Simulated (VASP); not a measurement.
Here is the system:

```
CELL_PARAMETERS angstrom
      7.14656     0.00000     0.00000
      0.00000     7.14656     0.00000
      0.00000     0.00000     7.14656
ATOMIC_POSITIONS crystal
  C  0.50000 0.00000 0.00000
  C  0.62355 0.12328 0.13196
  C  0.74871 0.25381 0.00365
  C  0.87234 0.37285 0.12292
  C  0.74503 0.00663 0.25574
  C  0.87584 0.12239 0.38044
  C  0.00000 0.00000 0.00000
  C  0.12500 0.12500 0.12500
  C  0.25000 0.25000 0.00000
  C  0.36878 0.37051 0.13097
  C  0.50614 0.50300 0.00326
  C  0.62446 0.63105 0.12369
  C  0.75000 0.75000 0.00000
  C  0.87500 0.87500 0.12500
  C  0.25000 0.00000 0.25000
  C  0.37895 0.12816 0.36974
  C  0.50584 0.24843 0.24713
  C  0.75164 0.49955 0.24657
  C  0.87975 0.62050 0.37117
  C  0.50224 0.99971 0.49402
  C  0.61994 0.11957 0.62469
  C  0.75057 0.25642 0.50118
  C  0.87537 0.38092 0.63088
  C  0.75000 0.00000 0.75000
  C  0.87500 0.12500 0.87500
  C  0.00000 0.50000 0.00000
  C  0.12500 0.62500 0.12500
  C  0.25000 0.75000 0.00000
  C  0.37500 0.87500 0.12500
  C  0.00000 0.25000 0.25000
  C  0.12500 0.37500 0.37500
  C  0.25144 0.49896 0.25054
  C  0.37481 0.62500 0.38085
  C  0.49668 0.74369 0.24948
  C  0.62500 0.87500 0.37500
  C  0.00000 0.00000 0.50000
  C  0.12500 0.12500 0.62500
  C  0.25130 0.24833 0.50194
  C  0.37503 0.36925 0.62216
  C  0.62624 0.61822 0.62318
  C  0.74358 0.74477 0.49550
  C  0.87500 0.87500 0.62500
  C  0.25000 0.00000 0.75000
  C  0.37500 0.12500 0.87500
  C  0.49941 0.25564 0.75133
  C  0.62500 0.37500 0.87500
  C  0.74745 0.49881 0.75194
  C  0.87500 0.62500 0.87500
  C  0.00000 0.75000 0.25000
  C  0.12500 0.87500 0.37500
  C  0.00000 0.50000 0.50000
  C  0.12500 0.62500 0.62500
  C  0.25000 0.75000 0.50000
  C  0.37500 0.87500 0.62500
  C  0.00000 0.25000 0.75000
  C  0.12500 0.37500 0.87500
  C  0.25000 0.50000 0.75000
  C  0.37500 0.62500 0.87500
  C  0.50000 0.75000 0.75000
  C  0.62500 0.87500 0.87500
  C  0.00000 0.75000 0.75000
  C  0.12500 0.87500 0.87500
  Sn 0.50460 0.49545 0.50567
```
Cell charge -2.

Level of theory: PBE GGA, VASP's PBE PAW potentials (set 64) (plane waves; VASP). Settings: PREC = Normal, LREAL = Auto, ISYM = 0, NELECT = 254.0, EDIFF = 1E-5, 400 eV cut-off, 1×1×1 Γ-centred mesh, Gaussian smearing of 0.050 eV, potentials C Sn. Starting moments (MAGMOM): 63*0.0317. The cell's moment is fixed (NUPDOWN = 2). This holds the defect in an excited triplet, not its singlet ground state: at the end the highest filled spin-up level lies at 13.83 eV, above an empty spin-down level at 11.86 eV.

At this cut-off the stress carries a Pulay error, which pulls relaxed volumes low. The cell is charged, with a uniform compensating background. The supercell is sampled at Γ alone, which is coarse: total energies, pressure and levels can be off, energies of defects by several tenths of an eV.

Question: The ions are relaxed. What does this cell relax into?

Answer: 
```
CELL_PARAMETERS angstrom
      7.14656     0.00000     0.00000
      0.00000     7.14656     0.00000
      0.00000     0.00000     7.14656
ATOMIC_POSITIONS crystal
  C  0.49882 0.99990 0.00067
  C  0.61893 0.12661 0.12767
  C  0.74816 0.25286 0.00393
  C  0.87265 0.37903 0.12765
  C  0.74694 0.00313 0.25343
  C  0.87265 0.12657 0.38141
  C  0.99843 0.00239 0.00191
  C  0.11975 0.12750 0.12572
  C  0.24423 0.24955 0.99949
  C  0.36737 0.37331 0.12112
  C  0.49898 0.50048 0.00026
  C  0.62740 0.63308 0.12039
  C  0.74946 0.75513 0.99924
  C  0.87358 0.87798 0.12679
  C  0.24605 0.99793 0.25160
  C  0.36765 0.11938 0.37327
  C  0.47931 0.23736 0.23864
  C  0.76107 0.52110 0.23913
  C  0.87982 0.63305 0.37290
  C  0.49951 0.99961 0.50085
  C  0.62710 0.11929 0.63276
  C  0.76158 0.23732 0.52107
  C  0.87919 0.37326 0.63300
  C  0.74873 0.99786 0.75430
  C  0.87466 0.12748 0.88056
  C  0.00000 0.50114 0.00030
  C  0.12212 0.62700 0.12163
  C  0.24839 0.74902 0.99702
  C  0.37426 0.87858 0.12325
  C  0.99639 0.25286 0.25218
  C  0.12287 0.37607 0.37638
  C  0.24376 0.50328 0.24470
  C  0.36151 0.63915 0.35651
  C  0.49594 0.75725 0.24483
  C  0.62353 0.87704 0.37676
  C  0.99964 0.99988 0.50150
  C  0.12200 0.12136 0.62681
  C  0.24311 0.24342 0.50472
  C  0.36184 0.35531 0.63858
  C  0.64379 0.63919 0.63893
  C  0.75539 0.75720 0.50434
  C  0.87706 0.87852 0.62606
  C  0.24946 0.99850 0.75084
  C  0.37352 0.12135 0.87835
  C  0.49556 0.24338 0.75726
  C  0.62393 0.37606 0.87747
  C  0.75556 0.50323 0.75659
  C  0.87866 0.62698 0.87819
  C  0.00105 0.75512 0.25084
  C  0.12346 0.87663 0.37627
  C  0.00003 0.50048 0.50133
  C  0.12668 0.62358 0.62546
  C  0.25044 0.74992 0.49617
  C  0.37620 0.87339 0.62409
  C  0.00085 0.24953 0.75608
  C  0.12287 0.37542 0.87747
  C  0.25032 0.49739 0.75005
  C  0.37481 0.62358 0.87368
  C  0.50414 0.74994 0.74992
  C  0.62409 0.87660 0.87690
  C  0.00333 0.74899 0.75187
  C  0.12463 0.87416 0.87566
  Sn 0.56148 0.43820 0.43885
```
Cell charge -2. The cell ends with 2.00 μB, on the first 30 sites 0.01 0.01 0.01 0.01 0.02 0.01 0.00 0.01 0.02 0.01 0.01 0.01 0.01 0.01 0.02 0.01 0.09 0.06 0.01 0.01 0.01 0.09 0.01 0.02 0.01 0.02 0.02 0.01 0.02 0.01 μB.

Question: How much energy does the relaxation gain?

Answer: The energy (σ→0) changes by -348.4 meV/atom, in 23 ionic steps.

| step | E(σ→0) (eV) | max force (eV/Å) | pressure (GPa) | volume (Å³) |
|---|---|---|---|---|
| 1 | -504.8073 | 39.261 | 39.43 | 365.00 |
| 2 | -452.9528 | 61.731 | 63.20 | 365.00 |
| 3 | -504.0462 | 17.831 | 36.73 | 365.00 |
| 4 | -516.9817 | 9.248 | 29.58 | 365.00 |
| 5 | -521.5743 | 7.496 | 26.40 | 365.00 |
| 6 | -521.9182 | 10.900 | 27.13 | 365.00 |
| 7 | -522.6357 | 6.202 | 25.87 | 365.00 |
| 8 | -522.7455 | 6.691 | 25.93 | 365.00 |
| 9 | -523.5539 | 5.468 | 27.14 | 365.00 |
| 10 | -525.3424 | 2.871 | 25.34 | 365.00 |
| 11 | -526.1549 | 1.786 | 25.69 | 365.00 |
| 12 | -526.2490 | 1.753 | 25.49 | 365.00 |
| 13 | -526.6092 | 0.762 | 25.36 | 365.00 |
| 14 | -526.6153 | 0.684 | 25.34 | 365.00 |
| 15 | -526.7188 | 0.471 | 25.44 | 365.00 |
| 16 | -526.7234 | 0.400 | 25.40 | 365.00 |
| 17 | -526.7470 | 0.262 | 25.41 | 365.00 |
| 18 | -526.7491 | 0.219 | 25.40 | 365.00 |
| 19 | -526.7546 | 0.073 | 25.41 | 365.00 |
| 20 | -526.7547 | 0.077 | 25.41 | 365.00 |
| 21 | -526.7558 | 0.062 | 25.41 | 365.00 |
| 22 | -526.7559 | 0.059 | 25.41 | 365.00 |
| 23 | -526.7563 | 0.019 | 25.41 | 365.00 |

The cell is a supercell with a defect, built from C (diamond): Sn_C-vac_C, charge -2.
